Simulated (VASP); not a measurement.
```
CELL_PARAMETERS angstrom
      1.78587    -3.09322     0.00000
      1.78587     3.09322     0.00000
      0.00000     0.00000     5.30428
ATOMIC_POSITIONS crystal
  Mn 0.00000 0.00000 0.50000
  Mn 0.00000 0.00000 0.00000
  As 0.33333 0.66667 0.25000
  As 0.66667 0.33333 0.75000
```
Starting moments (μB, in the order of the record's atoms Mn Mn As As): 2.4 2.4 -0.1 -0.1.

Computed with PBEsol GGA, VASP's PBE PAW potentials (set 64) (plane waves; VASP). Numerical set-up: 400 eV cut-off, 9×9×5 Γ-centred mesh, first-order Methfessel-Paxton smearing of 0.10 eV, potentials Mn_pv As.

**Question.** Estimate the cell moment, energy per atom (σ→0), band gap (on the k-mesh) with the smallest direct gap where there is one.

**Answer.** 
band gap (on the k-mesh): none (metal, semimetal or under 0.01 eV)
cell moment: 4.77 μB
energy per atom (σ→0): -7631 meV/atom

**Question.** Give the moment on each site (PAW-sphere projection).

**Answer.** 
```csv
site,moment (μB)
Mn1,2.42
Mn2,2.42
As3,-0.09
As4,-0.09
```

Only differences to runs with the same potentials and settings are physical.

The compound is MnAs in the NiAs type structure. It was relaxed first, which changed the volume by -14 %. The start is the result of an earlier pass.
